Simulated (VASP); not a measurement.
All values below come from PBE GGA, VASP's PBE PAW potentials (set 64) (plane waves; VASP).

A VASP calculation is set up with these files.

**INCAR**
```
SYSTEM = AlN
PREC = Accurate
ENCUT = 400
EDIFF = 1E-6
NELM = 100
ALGO = Normal
LREAL = .FALSE.
LASPH = .TRUE.
ISMEAR = 0
SIGMA = 0.01
GGA = PE
LWAVE = .FALSE.
LCHARG = .FALSE.
ISIF = 2
```

POSCAR:
```
AlN
2.1746040
  0.0000000000   1.0000000000   1.0000000000
  1.0000000000   0.0000000000   1.0000000000
  1.0000000000   1.0000000000   0.0000000000
Al N
1 1
Cartesian
  0.0000000000   0.0000000000   0.0000000000
  1.5000000000   1.5000000000   1.5000000000
```

### KPOINTS
```
kpoints
0
gamma
  9 9 9
```

POTCAR, in this order: Al N (PBE.64 set). Program: vasp_std.

Output of the run:

### OSZICAR
```
       N       E                     dE             d eps       ncg     rms          rms(c)
DAV:   1     0.263741877073E+01    0.26374E+01   -0.36406E+03   632   0.655E+02
DAV:   2    -0.169410850816E+02   -0.19579E+02   -0.18856E+02   752   0.114E+02
DAV:   3    -0.172094198258E+02   -0.26833E+00   -0.26833E+00   696   0.165E+01
DAV:   4    -0.172100926407E+02   -0.67281E-03   -0.67281E-03   752   0.785E-01
DAV:   5    -0.172100945234E+02   -0.18827E-05   -0.18827E-05   688   0.326E-02    0.862E+00
DAV:   6    -0.148468427615E+02    0.23633E+01   -0.13321E+01   560   0.228E+01    0.302E+00
DAV:   7    -0.148346433569E+02    0.12199E-01   -0.98961E-02   624   0.320E+00    0.208E+00
DAV:   8    -0.148290409799E+02    0.56024E-02   -0.17369E-02   640   0.178E+00    0.403E-01
DAV:   9    -0.148288202708E+02    0.22071E-03   -0.62247E-04   776   0.182E-01    0.213E-01
DAV:  10    -0.148289287124E+02   -0.10844E-03   -0.22250E-04   600   0.131E-01    0.284E-02
DAV:  11    -0.148289282640E+02    0.44844E-06   -0.33180E-06   672   0.142E-02
   1 F= -.14828928E+02 E0= -.14828928E+02  d E =-.372740E-11
```

### OUTCAR
```
------------------------ aborting loop because EDIFF is reached ----------------------------------------
  FORCE on cell =-STRESS in cart. coord.  units (eV):
  Direction    XX          YY          ZZ          XY          YZ          ZX
  --------------------------------------------------------------------------------------
  Total        0.4863677      0.4863677      0.4863677      0.0000000      0.0000000      0.0000000
  in kB       37.8882722     37.8882722     37.8882722      0.0000000      0.0000000      0.0000000
  external PRESSURE =      37.8882722 kB  Pullay stress =       0.0000000 kB
  volume of cell :       20.57
      direct lattice vectors                 reciprocal lattice vectors
     0.000000000  2.174604000  2.174604000    -0.229926920  0.229926920  0.229926920
     2.174604000  0.000000000  2.174604000     0.229926920 -0.229926920  0.229926920
     2.174604000  2.174604000  0.000000000     0.229926920  0.229926920 -0.229926920
  FREE ENERGIE OF THE ION-ELECTRON SYSTEM (eV)
  ---------------------------------------------------
  free  energy   TOTEN  =       -14.8289282640 eV

  energy  without entropy=      -14.8289282640  energy(sigma->0) =      -14.82892826
```
(Selected blocks of OUTCAR.)

OUTCAR:
```
 val. band max:        6.1074091644   @ k =   0.0000   0.0000   0.0000

 cond. band min:       9.6059610749   @ k =   0.4444   0.4444   0.0000


 Fermi energy:         6.1469619241

 k-point     1 :       0.0000    0.0000    0.0000
  band No.  band energies     occupation
      1      -8.9692      2.00000
      2       6.1074      2.00000
      3       6.1074      2.00000
      4       6.1074      2.00000
      5      10.4006      0.00000
      6      18.7847      0.00000
      7      18.7847      0.00000
      8      18.7847      0.00000

 k-point     2 :       0.1111    0.0000    0.0000
  band No.  band energies     occupation
      1      -8.7868      2.00000
      2       5.1219      2.00000
      3       6.0372      2.00000
      4       6.0372      2.00000
      5      11.1839      0.00000
      6      18.3179      0.00000
      7      18.9401      0.00000
      8      18.9401      0.00000

 k-point     3 :       0.2222    0.0000    0.0000
  band No.  band energies     occupation
      1      -8.2737      2.00000
      2       3.2849      2.00000
      3       5.8856      2.00000
      4       5.8856      2.00000
      5      12.4114      0.00000
      6      17.4126      0.00000
      7      18.7191      0.00000
      8      18.7191      0.00000

 k-point     4 :       0.3333    0.0000    0.0000
  band No.  band energies     occupation
      1      -7.5635      2.00000
      2       1.5092      2.00000
      3       5.7287      2.00000
      4       5.7287      2.00000
      5      13.2181      0.00000
      6      16.6185      0.00000
      7      17.9212      0.00000
      8      17.9212      0.00000

 k-point     5 :       0.4444    0.0000    0.0000
  band No.  band energies     occupation
      1      -6.9776      2.00000
      2       0.3471      2.00000
      3       5.6297      2.00000
      4       5.6297      2.00000
      5      13.5517      0.00000
      6      16.1247      0.00000
      7      17.3946      0.00000
...
```

At this cut-off the stress carries a Pulay error, which pulls relaxed volumes low.

This is zinc-blende AlN, which is metastable; the stable phase is wurtzite. The cell was not relaxed at this level and is compressed, as the positive pressure shows. The 9 9 9 mesh misses the X point, where the conduction band has its minimum, so the printed band edges give too wide a gap for this cell.
